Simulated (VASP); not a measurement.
Enthalpies of CdS started in several structure types, each of which keeps its space group, in meV/atom over the wurtzite form. Calculation: PBEsol GGA, VASP's PBE PAW potentials (set 64) (plane waves; VASP).

| P (GPa) | rock salt | wurtzite | zinc blende | NiAs type |
|---|---|---|---|---|
| 0 | 84 | 0 | 1 | 129 |
| 5 | -63 | 0 | 1 | -8 |
| 10 | -194 | 0 | 1 | -130 |
| 20 | -425 | 0 | 1 | -345 |
| 30 | -616 | 0 | 15 | -522 |
| 45 | -821 | 0 | 82 | -712 |

Task: Which of these forms is stable at each pressure?

Result: The wurtzite form is lowest at zero pressure; rock salt takes over from wurtzite near 3 GPa (by linear interpolation, static lattice, among these forms alone).

By 30 GPa the wurtzite form has kept its space group but is strongly distorted: c/a is 1.91, against 1.63 at 10 GPa. The enthalpies there are counted from this stretched structure, not from ordinary wurtzite.

Structures that changed their space group on the way, and pressures that one of them lacks, are left out.
